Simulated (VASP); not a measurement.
# AlRh in VASP: work function with PBEsol

Aim: the work function of AlRh with PBEsol.

Everything below comes from runs of VASP 6.6.1. Logs are shortened: lines on timing, memory, paths and dates and some standing lists are left out, and cuts for length are marked.

## (1) Starting point

The cell holds a slab with vacuum, 4 atoms: a = 2.972 Å, b = 4.203 Å, c = 16.101 Å, α = 90.00°, β = 90.00°, γ = 90.00°.

The cell was built by a generator and needn't be a form met in nature.

## (2) Work function, PBEsol

Input file INCAR:

```
PREC     = Accurate       # precision mode
ENCUT    = 520            # plane-wave cutoff, eV
EDIFF    = 1E-7           # SCF threshold, eV
ISMEAR   = 1              # smearing method
SIGMA    = 0.1            # smearing width, eV
LREAL    = False          # projectors in reciprocal space
LASPH    = True           # aspherical terms in the spheres
NELM     = 100            # most SCF steps
ALGO     = Normal         # electronic algorithm
ISIF     = 2              # what is computed and relaxed
LWAVE    = False          # write WAVECAR
LCHARG   = True           # write CHGCAR
LDIPOL   = True         
IDIPOL   = 3            
DIPOL    = 0.5 0.5 0.500
GGA      = PS             # functional
LVHAR    = True         
LVACPOTAV= True         
KPAR     = 2
```

Input file KPOINTS:

```
Automatic mesh
0
Gamma
  13 9 1
```

Input file POSCAR:

```
AlRh                                    
1.0
    2.9717100000      0.0000000000      0.0000000000
    0.0000000000      4.2026325400      0.0000000000
    0.0000000000      0.0000000000     16.1012800800
  Rh              Al            
     2     2
Direct
     0.0000000000000000    0.0000000000000000    0.4381332912654554
     0.0000000000000000    0.5000000000000000    0.5618667087345446
     0.5000000000000000    0.5000000000000000    0.4341727432099975
     0.5000000000000000    0.0000000000000000    0.5658272567900025
```

Potentials or basis: VASP PAW PBE potentials, release 64 (Rh_pv, Al).

Run with:

```console
> cat potpaw_PBE.64/Rh_pv/POTCAR potpaw_PBE.64/Al/POTCAR > POTCAR
> mpirun -np 2 vasp_std > vasp.out
```

OUTCAR:

```text
PREC = Accurate
   ENCUT = 520
   EDIFF = 1E-7
   ISMEAR = 1
   LREAL = False
   LASPH = True
   NELM = 100
   ISIF = 2
   GGA = PS

 ion  position               nearest neighbor table
   1  0.000  0.000  0.438-   4 2.54   4 2.54   3 2.57   3 2.57   3 2.57   3 2.57   2 2.90   2 2.90

   2  0.000  0.500  0.562-   3 2.54   3 2.54   4 2.57   4 2.57   4 2.57   4 2.57   1 2.90   1 2.90

   3  0.500  0.500  0.434-   2 2.54   2 2.54   1 2.57   1 2.57   1 2.57   1 2.57   4 2.98   4 2.98

   4  0.500  0.000  0.566-   1 2.54   1 2.54   2 2.57   2 2.57   2 2.57   2 2.57   3 2.98   3 2.98

  LATTYP: Found a simple orthorhombic cell.
 ALAT       =     2.9717100000
 B/A-ratio  =     1.4142135471
 C/A-ratio  =     5.4181868621

  Lattice vectors:

 A1 = (   2.9717100000,   0.0000000000,   0.0000000000)
 A2 = (   0.0000000000,   4.2026325400,   0.0000000000)
 A3 = (   0.0000000000,   0.0000000000,  16.1012800800)

Analysis of symmetry for initial positions (statically):
=====================================================================
 Subroutine PRICEL returns:
 Original cell was already a primitive cell.

 Routine SETGRP: Setting up the symmetry group for a
 simple orthorhombic supercell.

 Subroutine GETGRP returns: Found  8 space group operations
 (whereof  4 operations were pure point group operations)
 out of a pool of  8 trial point group operations.

The static configuration has the point symmetry C_2v.
 The point group associated with its full space group is D_2h.

Analysis of symmetry for dynamics (positions and initial velocities):
=====================================================================
 Subroutine PRICEL returns:
 Original cell was already a primitive cell.

 Routine SETGRP: Setting up the symmetry group for a
 simple orthorhombic supercell.

 Subroutine GETGRP returns: Found  8 space group operations
 (whereof  4 operations were pure point group operations)
 out of a pool of  8 trial point group operations.

The dynamic configuration has the point symmetry C_2v.
 The point group associated with its full space group is D_2h.

 Subroutine INISYM returns: Found  8 space group operations
 (whereof  4 operations are pure point group operations),
 and found     1 'primitive' translations

----------------------------------------------------------------------------------------

                                     Primitive cell

  volume of cell :     201.0890

  direct lattice vectors                    reciprocal lattice vectors
     2.971710000  0.000000000  0.000000000     0.336506590  0.000000000  0.000000000
     0.000000000  4.202632540  0.000000000     0.000000000  0.237946095  0.000000000
     0.000000000  0.000000000 16.101280080     0.000000000  0.000000000  0.062106863

  length of vectors
     2.971710000  4.202632540 16.101280080     0.336506590  0.237946095  0.062106863

  position of ions in fractional coordinates (direct lattice)
     0.000000000  0.000000000  0.438133291
     0.000000000  0.500000000  0.561866709
     0.500000000  0.500000000  0.434172743
     0.500000000  0.000000000  0.565827257

  ion indices of the primitive-cell ions
   primitive index   ion index
                 1           1
                 2           2
                 3           3
                 4           4

----------------------------------------------------------------------------------------

 KPOINTS: Automatic mesh

Automatic generation of k-mesh.
 Grid dimensions read from file:
 generate k-points for:   13    9    1

 Generating k-lattice:

  Cartesian coordinates                     Fractional coordinates (reciprocal lattice)
     0.025885122  0.000000000  0.000000000     0.076923077  0.000000000  0.000000000
     0.000000000  0.026438455  0.000000000     0.000000000  0.111111111  0.000000000
     0.000000000  0.000000000  0.062106863     0.000000000  0.000000000  1.000000000

  Length of vectors
     0.025885122  0.026438455  0.062106863

  Shift w.r.t. Gamma in fractional coordinates (k-lattice)
     0.000000000  0.000000000  0.000000000

 Subroutine IBZKPT returns following result:
 ===========================================

 Found     35 irreducible k-points:

 Following reciprocal coordinates:
            Coordinates               Weight
  0.000000  0.000000  0.000000      1.000000
  0.076923  0.000000  0.000000      2.000000
  0.153846  0.000000  0.000000      2.000000
  0.230769  0.000000  0.000000      2.000000
  0.307692  0.000000  0.000000      2.000000
  0.384615  0.000000  0.000000      2.000000
[... 16 lines left out ...]
  0.076923  0.333333  0.000000      4.000000
  0.153846  0.333333  0.000000      4.000000
 [... further k-points ...]
   k-points           NKPTS =     35   k-points in BZ     NKDIM =     35   number of bands    NBANDS=     22
   number of dos      NEDOS =    301   number of ions     NIONS =      4
   total plane-waves  NPLWV =  92160
   dimension x,y,z NGX =    24 NGY =   32 NGZ =  120
   dimension x,y,z NGXF=    48 NGYF=   64 NGZF=  240
   ions per type =               2   2
   NGX,Y,Z   is equivalent  to a cutoff of  13.43, 12.66, 12.39 a.u.
   NGXF,Y,Z  is equivalent  to a cutoff of  26.85, 25.32, 24.78 a.u.
 SYSTEM =  unknown system
   PREC   = accura    normal or accurate (medium, high low for compatibility)
   ISTART =      0    job   : 0-new  1-cont  2-samecut
   ICHARG =      2    charge: 1-file 2-atom 10-const
   ISPIN  =      1    spin polarized calculation?
   LNONCOLLINEAR =      F non collinear calculations
   LSORBIT =      F    spin-orbit coupling
   LASPH  =      T    aspherical Exc in radial PAW
   ENCUT  =  520.0 eV  38.22 Ry    6.18 a.u.   5.53  7.81 29.94*2*pi/ulx,y,z
   NELM   =    100;   NELMIN=  2; NELMDL= -5     # of ELM steps
   EDIFF  = 0.1E-06   stopping-criterion for ELM
   LREAL  =      F    real-space projection
   EDIFFG = 0.1E-05   stopping-criterion for IOM
   NSW    =      0    number of steps for IOM
   IBRION =     -1    ionic relax: 0-MD 1-quasi-New 2-CG
   NFREE  =      0    steps in history (QN), initial steepest desc. (CG)
   ISIF   =      2    stress and relaxation
   ISYM   =      2    0-nonsym 1-usesym 2-fastsym
   POTIM  = 0.5000    time-step for ionic-motion
   TEBEG  =    0.0;   TEEND  =   0.0 temperature during run
   PSTRESS=    0.0 pullay stress
   NELECT =      36.0000    total number of electrons
   NUPDOWN=      -1.0000    fix difference up-down
   EMIN   =  10.00;   EMAX   =-10.00  energy-range for DOS
   EFERMI =   0.00;   METHOD = LEGACY
   ISMEAR =     1;   SIGMA  =   0.10  broadening in eV -4-tet -1-fermi 0-gaus
   EFERMI_NEDOS =   21; number of points for ismear=-14 and -15
   IALGO  =     38    algorithm
   IMIX   =      4    mixing-type and parameters
     AMIX     =   0.40;   BMIX     =  1.00
     AMIX_MAG =   1.60;   BMIX_MAG =  1.00
  volume/ion in A,a.u.               =      50.27       339.25
  Fermi-wavevector in a.u.,A,eV,Ry     =   0.922670  1.743593 11.582903  0.851319
  Thomas-Fermi vector in A             =   2.048222
   LORBIT       =      0    0 simple, 1 ext, 2 COOP (PROOUT), +10 PAW based schemes
   GGA     = PS    functional components
   LHFCALC =     F    Hartree Fock is set to
   AEXX    =    0.0000 exact exchange contribution
   IVDW    =     0    specifies the selected vdW correction
   LEPSILON=     F    determine dielectric tensor
   LRPA    =     F    only Hartree local field effects (RPA)
 non-spin polarized calculation
 Methfessel and Paxton  Order N= 1 SIGMA  =   0.10
  energy-cutoff  :      520.00
  volume of cell :      201.09
 maximum number of plane-waves:      5471
 NGX is ok and might be reduce to    24
   NGX = 11   NGY = 15   NGZ = 59

 dipolmoment           0.000000      0.000000      0.000000 electrons x Angstroem

 number of electron      35.9999990 magnetization

 dipolmoment           0.000000      0.000000     -0.000000 electrons x Angstroem

 Free energy of the ion-electron system (eV)
  ---------------------------------------------------
  ext. energy  EPLUGINS =         0.00000000
  ---------------------------------------------------
  free energy    TOTEN  =       -25.32773134 eV

  energy without entropy =      -25.32872642  energy(sigma->0) =      -25.32806304

 E-fermi :  -0.6544     XC(G=0):  -4.5427

 val. band max:       -0.6570500880   @ k =   0.0000   0.4444   0.0000
 cond. band min:      -0.6540242300   @ k =   0.4615   0.4444   0.0000
 fundamental gap:      0.0030258580
 Fermi energy:        -0.6544019593

 k-point     1 :       0.0000    0.0000    0.0000
  band No.  band energies     occupation
      1     -46.3607      2.00000
      2     -46.2659      2.00000
      3     -46.2566      2.00000
      4     -46.2415      2.00000
      5     -46.2388      2.00000
      6     -46.1577      2.00000
[... 14 lines left out ...]
     21       3.4456      0.00000
     22       3.8186      0.00000

 k-point     2 :       0.0769    0.0000    0.0000
  band No.  band energies     occupation
      1     -46.3598      2.00000
      2     -46.2652      2.00000
      3     -46.2651      2.00000
      4     -46.2471      2.00000
      5     -46.2406      2.00000
      6     -46.1570      2.00000
[... 14 lines left out ...]
     21       3.6409      0.00000
     22       3.9020      0.00000

 k-point     3 :       0.1538    0.0000    0.0000
  band No.  band energies     occupation
      1     -46.3574      2.00000
      2     -46.2889      2.00000
      3     -46.2699      2.00000
      4     -46.2630      2.00000
      5     -46.2382      2.00000
      6     -46.1549      2.00000
[... 14 lines left out ...]
     21       4.1490      0.00000
     22       4.1690      0.00000
[... 476 lines left out ...]
 k-point    23 :       0.0769    0.3333    0.0000
  band No.  band energies     occupation
      1     -46.3514      2.00000
      2     -46.3148      2.00000
      3     -46.2607      2.00000
      4     -46.2516      2.00000
      5     -46.1957      2.00000
      6     -46.1647      2.00000
[... 14 lines left out ...]
     21       1.5221      0.00000
     22       3.8384      0.00000

 k-point    24 :       0.1538    0.3333    0.0000
  band No.  band energies     occupation
      1     -46.3488      2.00000
      2     -46.3124      2.00000
      3     -46.2840      2.00000
      4     -46.2746      2.00000
      5     -46.1936      2.00000
      6     -46.1626      2.00000
[... 14 lines left out ...]
     21       1.6976      0.00000
     22       4.1162      0.00000

 [... further k-points ...]

------------------------ aborting loop because EDIFF is reached ----------------------------------------

  FORCE on cell =-STRESS in cart. coord.  units (eV):
  Direction    XX          YY          ZZ          XY          YZ          ZX
  --------------------------------------------------------------------------------------
  -------------------------------------------------------------------------------------
  Total       -4.8132089     -4.5377902     -0.0164433      0.0000000      0.0000000      0.0000000
  in kB      -38.3492652    -36.1548648     -0.1310119      0.0000000      0.0000000      0.0000000
  external PRESSURE =     -24.8783807 kB  Pullay stress =       0.0000000 kB

 VOLUME and BASIS-vectors are now :
 -----------------------------------------------------------------------------
  energy-cutoff  :      520.00
  volume of cell :      201.09
      direct lattice vectors                 reciprocal lattice vectors
     2.971710000  0.000000000  0.000000000     0.336506590  0.000000000  0.000000000
     0.000000000  4.202632540  0.000000000     0.000000000  0.237946095  0.000000000
     0.000000000  0.000000000 16.101280080     0.000000000  0.000000000  0.062106863

 POSITION                                       TOTAL-FORCE (eV/Angst)
 -----------------------------------------------------------------------------------
      0.00000      0.00000      7.05451         0.000000      0.000000      0.002376
      0.00000      2.10132      9.04677         0.000000      0.000000     -0.002376
      1.48585      2.10132      6.99074         0.000000      0.000000     -0.004115
      1.48585      0.00000      9.11054         0.000000      0.000000      0.004115
 -----------------------------------------------------------------------------------
    total drift:                                0.000000      0.000000      0.000000

  FREE ENERGIE OF THE ION-ELECTRON SYSTEM (eV)
  ---------------------------------------------------
  free  energy   TOTEN  =       -25.3277313439 eV

  energy  without entropy=      -25.3287264246  energy(sigma->0) =      -25.32806304

 vacuum level on the upper side and lower side of the slab         4.203         4.203
```

Run time: 95 s. Hardware: 2 MPI ranks of Intel Xeon Platinum 8488C (Sapphire Rapids), shared host; peak memory 0.36 GiB.

What came out:

```
Free energy                     : -25.3277 eV
Largest force                   : 0.004 eV/Å
Band gap on the k mesh          : none (metal or under the smearing width)
Work function of the upper face : 4.86 eV
Work function of the lower face : 4.86 eV
```

Forces on the atoms (eV/Å):
```
Rh   0.000  0.000  0.002
Rh   0.000  0.000 -0.002
Al   0.000  0.000 -0.004
Al   0.000  0.000  0.004
```

Caveat: the PAW data sets were made with another functional, which shifts forces and pressure a little.
